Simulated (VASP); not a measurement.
# CeBS2 (R-3m) in VASP: single point with LDA

Aim: the single point of CeBS2 with LDA.

Program: VASP 6.6.1. These are calculated values, not measurements. Logs are shortened: lines on timing, memory, paths and dates and some standing lists are left out, and cuts for length are marked.

## (1) Starting point

The structure is trigonal, space group R-3m (No. 166). Conventional cell: a = 3.821 Å, b = 3.821 Å, c = 19.493 Å, α = 90.00°, β = 90.00°, γ = 120.00°. Ce (site symmetry -3m) is surrounded by 6 S at 2.64 Å. B (site symmetry -3m) has 6 S at 2.84 Å as nearest neighbours. S (site symmetry 3m) has 3 Ce at 2.64 Å and 3 B at 2.84 Å as nearest neighbours.

The cell was built by a generator and needn't be a form met in nature.

## (2) Single point, LDA

INCAR reads:

```
PREC     = Accurate       # precision mode
ENCUT    = 520            # plane-wave cutoff, eV
EDIFF    = 1E-6           # SCF threshold, eV
ISMEAR   = -1             # smearing method
SIGMA    = 0.1            # smearing width, eV
LREAL    = F              # projectors in reciprocal space
LASPH    = T              # aspherical terms in the spheres
NELM     = 100            # most SCF steps
ALGO     = Fast           # electronic algorithm
ISIF     = 2              # what is computed and relaxed
LWAVE    = F              # write WAVECAR
LCHARG   = T              # write CHGCAR
LELF     = T              # ELF
LVHAR    = T            
NBANDS   = 22             # bands
```

KPOINTS reads:

```
regular mesh
0
Gamma
  6 6 6
```

POSCAR reads:

```
CeBS2
1.0
    3.8209214700      0.0000000000      0.0000000000
   -1.9104602300      3.3090167600      0.0000000000
    0.0000000000     -2.2060074500      6.4976678700
Ce B S
1 1 2
Direct
    0.5000000000      0.0000000000      0.5000000000
    0.0000000000      0.0000000000      0.0000000000
    0.2414600000      0.4829200000      0.7243800000
    0.7585400000      0.5170800000      0.2756200000
```

Potentials or basis: VASP PAW LDA potentials, release 64 (Ce, B, S).

Started as:

```
cat potpaw_LDA.64/Ce/POTCAR potpaw_LDA.64/B/POTCAR potpaw_LDA.64/S/POTCAR > POTCAR
mpirun -np 1 vasp_std > vasp.out
```

OUTCAR:

```text
PREC = Accurate
   ENCUT = 520
   EDIFF = 1E-6
   ISMEAR = -1
   LREAL = F
   LASPH = T
   NELM = 100
   ISIF = 2

 ion  position               nearest neighbor table
   1  0.500  0.000  0.500-   4 2.64   3 2.64   4 2.64   3 2.64   3 2.64   4 2.64
   2  0.000  0.000  0.000-
   3  0.241  0.483  0.724-   1 2.64   1 2.64   1 2.64
   4  0.759  0.517  0.276-   1 2.64   1 2.64   1 2.64

  LATTYP: Found a trigonal (rhomboedric) cell.
 ALAT       =     6.8619353406
 COS(alpha) =     0.8449708834

  Lattice vectors:

 A1 = (   0.0000000000,  -2.2060074500,   6.4976678700)
 A2 = (   1.9104612400,   1.1030093100,   6.4976678700)
 A3 = (  -1.9104602300,   1.1030093100,   6.4976678700)

Analysis of symmetry for initial positions (statically):
=====================================================================
 Subroutine PRICEL returns:
 Original cell was already a primitive cell.

 Routine SETGRP: Setting up the symmetry group for a
 trigonal (rhombohedral) supercell.

 Subroutine GETGRP returns: Found 12 space group operations
 (whereof 12 operations were pure point group operations)
 out of a pool of 12 trial point group operations.

The static configuration has the point symmetry D_3d.

Analysis of symmetry for dynamics (positions and initial velocities):
=====================================================================
 Subroutine PRICEL returns:
 Original cell was already a primitive cell.

 Routine SETGRP: Setting up the symmetry group for a
 trigonal (rhombohedral) supercell.

 Subroutine GETGRP returns: Found 12 space group operations
 (whereof 12 operations were pure point group operations)
 out of a pool of 12 trial point group operations.

The dynamic configuration has the point symmetry D_3d.

 Subroutine INISYM returns: Found 12 space group operations
 (whereof 12 operations are pure point group operations),
 and found     1 'primitive' translations

----------------------------------------------------------------------------------------

                                     Primitive cell

  volume of cell :      82.1532

  direct lattice vectors                    reciprocal lattice vectors
     3.820921470  0.000000000  0.000000000     0.261716973  0.151102247  0.051300357
    -1.910460230  3.309016760  0.000000000     0.000000000  0.302204574  0.102600741
     0.000000000 -2.206007450  6.497667870     0.000000000  0.000000000  0.153901372

  length of vectors
     3.820921470  3.820922691  6.861935341     0.306527959  0.319146544  0.153901372

  position of ions in fractional coordinates (direct lattice)
     0.500000000  0.000000000  0.500000000
     0.000000000  0.000000000  0.000000000
     0.241460000  0.482920000  0.724380000
     0.758540000  0.517080000  0.275620000

  ion indices of the primitive-cell ions
   primitive index   ion index
                 1           1
                 2           2
                 3           3
                 4           4

----------------------------------------------------------------------------------------

 KPOINTS: regular mesh

Automatic generation of k-mesh.
 Grid dimensions read from file:
 generate k-points for:    6    6    6

 Generating k-lattice:

  Cartesian coordinates                     Fractional coordinates (reciprocal lattice)
     0.043619495  0.025183708  0.008550060     0.166666667 -0.000000000 -0.000000000
     0.000000000  0.050367429  0.017100124     0.000000000  0.166666667  0.000000000
     0.000000000  0.000000000  0.025650229     0.000000000  0.000000000  0.166666667

  Length of vectors
     0.051087993  0.053191091  0.025650229

  Shift w.r.t. Gamma in fractional coordinates (k-lattice)
     0.000000000  0.000000000  0.000000000

 Subroutine IBZKPT returns following result:
 ===========================================

 Found     32 irreducible k-points:

 Following reciprocal coordinates:
            Coordinates               Weight
  0.000000  0.000000  0.000000      1.000000
  0.166667  0.000000  0.000000      6.000000
  0.333333  0.000000  0.000000      6.000000
  0.500000  0.000000 -0.000000      3.000000
  0.000000  0.166667  0.000000      6.000000
  0.166667  0.166667  0.000000     12.000000
[... 16 lines left out ...]
  0.000000  0.333333  0.166667      6.000000
  0.166667  0.333333  0.166667     12.000000
 [... further k-points ...]
   k-points           NKPTS =     32   k-points in BZ     NKDIM =     32   number of bands    NBANDS=     22
   number of dos      NEDOS =    301   number of ions     NIONS =      4
   total plane-waves  NPLWV =  42336
   dimension x,y,z NGX =    28 NGY =   28 NGZ =   54
   dimension x,y,z NGXF=    56 NGYF=   56 NGZF=  108
   ions per type =               1   1   2
   NGX,Y,Z   is equivalent  to a cutoff of  12.18, 12.18, 13.08 a.u.
   NGXF,Y,Z  is equivalent  to a cutoff of  24.37, 24.37, 26.17 a.u.
 SYSTEM =  unknown system
   PREC   = accura    normal or accurate (medium, high low for compatibility)
   ISTART =      0    job   : 0-new  1-cont  2-samecut
   ICHARG =      2    charge: 1-file 2-atom 10-const
   ISPIN  =      1    spin polarized calculation?
   LNONCOLLINEAR =      F non collinear calculations
   LSORBIT =      F    spin-orbit coupling
   LASPH  =      T    aspherical Exc in radial PAW
   ENCUT  =  520.0 eV  38.22 Ry    6.18 a.u.   7.10  7.10 12.76*2*pi/ulx,y,z
   NELM   =    100;   NELMIN=  2; NELMDL= -5     # of ELM steps
   EDIFF  = 0.1E-05   stopping-criterion for ELM
   LREAL  =      F    real-space projection
   EDIFFG = 0.1E-04   stopping-criterion for IOM
   NSW    =      0    number of steps for IOM
   IBRION =     -1    ionic relax: 0-MD 1-quasi-New 2-CG
   NFREE  =      0    steps in history (QN), initial steepest desc. (CG)
   ISIF   =      2    stress and relaxation
   ISYM   =      2    0-nonsym 1-usesym 2-fastsym
   POTIM  = 0.5000    time-step for ionic-motion
   TEBEG  =    0.0;   TEEND  =   0.0 temperature during run
   PSTRESS=    0.0 pullay stress
   NELECT =      27.0000    total number of electrons
   NUPDOWN=      -1.0000    fix difference up-down
   EMIN   =  10.00;   EMAX   =-10.00  energy-range for DOS
   EFERMI =   0.00;   METHOD = LEGACY
   ISMEAR =    -1;   SIGMA  =   0.10  broadening in eV -4-tet -1-fermi 0-gaus
   EFERMI_NEDOS =   21; number of points for ismear=-14 and -15
   IALGO  =     68    algorithm
   IMIX   =      4    mixing-type and parameters
     AMIX     =   0.40;   BMIX     =  1.00
     AMIX_MAG =   1.60;   BMIX_MAG =  1.00
  volume/ion in A,a.u.               =      20.54       138.60
  Fermi-wavevector in a.u.,A,eV,Ry     =   1.129764  2.134945 17.366036  1.276368
  Thomas-Fermi vector in A             =   2.266459
   LORBIT       =      0    0 simple, 1 ext, 2 COOP (PROOUT), +10 PAW based schemes
   GGA     = CA    functional components
   LHFCALC =     F    Hartree Fock is set to
   AEXX    =    0.0000 exact exchange contribution
   IVDW    =     0    specifies the selected vdW correction
   LEPSILON=     F    determine dielectric tensor
   LRPA    =     F    only Hartree local field effects (RPA)
 non-spin polarized calculation
 RMM-DIIS sequential band-by-band and
  energy-cutoff  :      520.00
  volume of cell :       82.15
 maximum number of plane-waves:      2231
   NGX = 15   NGY = 15   NGZ = 25

 number of electron      26.9999999 magnetization

 Free energy of the ion-electron system (eV)
  ---------------------------------------------------
  ext. energy  EPLUGINS =         0.00000000
  ---------------------------------------------------
  free energy    TOTEN  =       -23.78553623 eV

  energy without entropy =      -23.56711526  energy(sigma->0) =      -23.67632575

 E-fermi :   6.0445     XC(G=0): -10.2330

 val. band max:        6.0415139786   @ k =   0.1667   0.1667   0.3333
 cond. band min:       6.0469407974   @ k =   0.1667   0.1667   0.1667
 fundamental gap:      0.0054268187
 Fermi energy:         6.0445008123

 k-point     1 :       0.0000    0.0000    0.0000
  band No.  band energies     occupation
      1     -28.3783      2.00000
      2     -12.1414      2.00000
      3     -11.0452      2.00000
      4     -11.0452      2.00000
      5      -7.7223      2.00000
      6      -5.8120      2.00000
[... 14 lines left out ...]
     21       7.6765      0.00000
     22       7.6768      0.00000

 k-point     2 :       0.1667    0.0000    0.0000
  band No.  band energies     occupation
      1     -28.3495      2.00000
      2     -12.0091      2.00000
      3     -11.5291      2.00000
      4     -11.1144      2.00000
      5      -7.2294      2.00000
      6      -6.0994      2.00000
[... 14 lines left out ...]
     21       7.3765      0.00000
     22       7.7038      0.00000

 k-point     3 :       0.3333    0.0000    0.0000
  band No.  band energies     occupation
      1     -28.2911      2.00000
      2     -12.2947      2.00000
      3     -11.6655      2.00000
      4     -11.2479      2.00000
      5      -7.0483      2.00000
      6      -6.0296      2.00000
[... 14 lines left out ...]
     21       7.1952      0.00002
     22       7.4081      0.00000

 k-point     4 :       0.5000    0.0000   -0.0000
  band No.  band energies     occupation
      1     -28.2615      2.00000
      2     -12.5983      2.00000
      3     -11.4797      2.00000
      4     -11.3124      2.00000
      5      -7.3377      2.00000
      6      -5.6387      2.00000
[... 14 lines left out ...]
     21       7.0937      0.00006
     22       7.1526      0.00003

 k-point     5 :       0.0000    0.1667    0.0000
  band No.  band energies     occupation
      1     -28.3495      2.00000
      2     -12.0114      2.00000
      3     -11.5282      2.00000
      4     -11.1145      2.00000
      5      -7.1960      2.00000
      6      -6.1448      2.00000
[... 14 lines left out ...]
     21       7.2941      0.00001
     22       7.8231      0.00000

 k-point     6 :       0.1667    0.1667    0.0000
  band No.  band energies     occupation
      1     -28.3058      2.00000
      2     -12.0337      2.00000
      3     -11.8018      2.00000
      4     -11.2946      2.00000
      5      -6.6422      2.00000
      6      -6.4657      2.00000
[... 14 lines left out ...]
     21       7.2900      0.00001
     22       8.2993      0.00000

 k-point     7 :       0.3333    0.1667    0.0000
  band No.  band energies     occupation
      1     -28.2614      2.00000
      2     -12.4160      2.00000
      3     -11.6238      2.00000
      4     -11.4615      2.00000
      5      -6.9524      2.00000
      6      -5.9527      2.00000
[... 324 lines left out ...]
      6      -6.4275      2.00000
[... 14 lines left out ...]
     21       7.2530      0.00001
     22       7.9815      0.00000

 k-point    21 :       0.3333    0.1667    0.1667
  band No.  band energies     occupation
      1     -28.2615      2.00000
      2     -12.4158      2.00000
      3     -11.6251      2.00000
      4     -11.4623      2.00000
      5      -6.9537      2.00000
      6      -5.9420      2.00000
[... 14 lines left out ...]
     21       7.4154      0.00000
     22       7.8097      0.00000

 k-point    22 :       0.5000    0.1667    0.1667
  band No.  band energies     occupation
      1     -28.2615      2.00000
      2     -12.4174      2.00000
      3     -11.6219      2.00000
      4     -11.4619      2.00000
      5      -6.8931      2.00000
      6      -6.0418      2.00000
[... 14 lines left out ...]
     21       7.3580      0.00000
     22       8.0043      0.00000

 k-point    23 :       0.0000    0.3333    0.1667
  band No.  band energies     occupation
      1     -28.2910      2.00000
      2     -12.2955      2.00000
      3     -11.6711      2.00000
      4     -11.2482      2.00000
      5      -6.9845      2.00000
      6      -6.0851      2.00000
[... 14 lines left out ...]
     21       6.9984      0.00014
     22       7.4120      0.00000

 k-point    24 :       0.1667    0.3333    0.1667
  band No.  band energies     occupation
      1     -28.2615      2.00000
      2     -12.4163      2.00000
      3     -11.6248      2.00000
      4     -11.4629      2.00000
      5      -6.9267      2.00000
      6      -5.9792      2.00000
[... 14 lines left out ...]
     21       7.3417      0.00000
     22       7.8174      0.00000

 [... further k-points ...]

------------------------ aborting loop because EDIFF is reached ----------------------------------------

  FORCE on cell =-STRESS in cart. coord.  units (eV):
  Direction    XX          YY          ZZ          XY          YZ          ZX
  --------------------------------------------------------------------------------------
  -------------------------------------------------------------------------------------
  Total        3.7926212      3.7926251      0.4349446      0.0000006      0.0000002      0.0000000
  in kB       73.9648643     73.9649404      8.4824240      0.0000113      0.0000049      0.0000004
  external PRESSURE =      52.1374096 kB  Pullay stress =       0.0000000 kB

 VOLUME and BASIS-vectors are now :
 -----------------------------------------------------------------------------
  energy-cutoff  :      520.00
  volume of cell :       82.15
      direct lattice vectors                 reciprocal lattice vectors
     3.820921470  0.000000000  0.000000000     0.261716973  0.151102247  0.051300357
    -1.910460230  3.309016760  0.000000000     0.000000000  0.302204574  0.102600741
     0.000000000 -2.206007450  6.497667870     0.000000000  0.000000000  0.153901372

 POSITION                                       TOTAL-FORCE (eV/Angst)
 -----------------------------------------------------------------------------------
      1.91046     -1.10300      3.24883         0.000000      0.000000     -0.000000
      0.00000      0.00000      0.00000        -0.000000      0.000000     -0.000000
      0.00000      0.00000      4.70678         0.000000      0.000001      1.628850
      1.91046      1.10301      1.79089        -0.000000     -0.000001     -1.628850
 -----------------------------------------------------------------------------------
    total drift:                               -0.000000     -0.000000      0.000000

  FREE ENERGIE OF THE ION-ELECTRON SYSTEM (eV)
  ---------------------------------------------------
  free  energy   TOTEN  =       -23.7855362299 eV

  energy  without entropy=      -23.5671152616  energy(sigma->0) =      -23.67632575
```

It took 2.5 min on 1 thread of Intel Xeon Platinum 8259CL at 2.50GHz (Skylake/Cascade Lake), shared host; peak memory 0.22 GiB.

What came out:

* Free energy: -23.7855 eV
* Pressure: 5.2 GPa
* Largest force: 1.629 eV/Å
* Band gap on the k mesh: none (metal or under the smearing width)

Forces in eV/Å, atoms in the order of the input:
```
Ce   0.000  0.000  0.000
B    0.000  0.000  0.000
S    0.000  0.000  1.629
S    0.000  0.000 -1.629
```

Caveat: the run has no spin polarisation; without U or exact exchange the f levels are misplaced, which can close gaps and shift moments and volumes; forces of over 1 eV/Å show positions far from the minimum, so gaps and moduli don't describe the material at rest. Spin polarisation is off, so any magnetic state and its effect on volume and gap are missing.
